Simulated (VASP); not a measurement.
```yaml
crystal:
  lattice:
    - [3.04451, 0.00000, 0.00000]
    - [0.00000, 3.04451, 0.00000]
    - [0.00000, 0.00000, 3.33483]
  atoms:
    - { symbol: Ru, position: [0.50000, 0.50000, 0.50000] }
    - { symbol: Nb, position: [0.00000, 0.00000, 0.00000] }
```

Method: PBE GGA with D3 dispersion (Becke-Johnson damping), VASP's PBE PAW potentials (set 64) (plane waves; VASP). Numerical set-up: 400 eV cut-off, 13×13×12 Γ-centred mesh, tetrahedra with Blöchl corrections, potentials Ru_pv Nb_sv.

### Question
Predict the energy per atom (σ→0).

### Answer

The energy per atom (σ→0) comes out as -10.592 eV/atom.

Only differences to runs with the same potentials and settings are physical.

The structure comes from a measured NbRu entry (P4/mmm) of the Crystallography Open Database, whose conditions weren't checked. It was relaxed first. The electron count is odd and the run is not spin-polarised, which forces a metal.
